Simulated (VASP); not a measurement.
# Ca4Si6Ag2B (a cell with a defect): single point with PBE

Ca4Si6Ag2B (a cell with a defect):

```
Ca Si Ag B
1.0
    -4.15229    7.24231   -0.00981
     4.18819    0.01485    4.39359
     4.23097    7.28777   -0.01643
Ca Si Ag B
4 6 2 1
Cartesian
  4.3475 7.2761 2.2775
  -0.1046 7.3339 2.1061
  1.9946 3.7470 2.2646
  2.1873 11.0254 2.1866
  2.0774 8.4401 4.1042
  6.3434 5.8930 4.5124
  1.9994 6.1938 4.2599
  6.5785 8.4091 4.3208
  4.3290 2.3954 4.6506
  4.2272 12.1330 4.1841
  4.2558 9.6853 4.2881
  4.1318 4.9208 4.3187
  2.1111 1.2432 2.1586
```

The cell was built by a generator and needn't be a form met in nature.

```yaml
Program: VASP 6.6.1
Task: single point
Functional: PBE
Potentials_or_basis: VASP PAW PBE potentials, release 64 (Ca_sv, Si, Ag, B)
Cutoff: 520 eV
k_mesh: 3 × 3 × 3
Occupations: gaussian, width 0.1 eV
Spin: no spin polarisation
Dipole_correction: no
Further_INCAR_settings: ALGO = Fast; EDIFF = 1e-07; NBANDS = 56
```

```
Pressure               : 0.7 GPa
Largest force          : 2.231 eV/Å
Band gap on the k mesh : none (metal or under the smearing width)
```

Forces on the atoms (eV/Å):
```
Ca  -1.138 -0.931 -0.489
Ca   1.851 -1.244 -0.068
Ca   0.548  0.404 -0.121
Ca  -0.234 -0.221 -0.333
Si   0.668  0.752  1.065
Si   0.243  1.501  0.017
Si  -0.215 -1.398  0.182
Si  -0.977 -0.188 -0.643
Si  -0.614  0.285 -0.068
Si   0.433  0.555  0.356
Ag   0.297 -0.310  0.281
Ag  -0.130 -0.459  0.142
B   -0.733  1.253 -0.321
```

Stress tensor (GPa, compression positive):
```
 2.79 -0.94 -0.88
-0.94  2.72  0.56
-0.88  0.56 -3.29
```

Levels at points of the mesh, in eV from the Fermi level:
```csv
k point,band 43,band 44,band 45,band 46,band 47,band 48
"(0.00, 0.00, 0.00)",-0.76,-0.58,-0.33,0.26,0.57,0.98
```

Run time: 8.3 min on 1 thread of AMD EPYC 9R45 96-Core Processor (Zen 5), on a shared host, peak memory 0.55 GiB.

Caveat: the k mesh is coarse (spacing up to 0.48 Å⁻¹), so the values aren't converged.
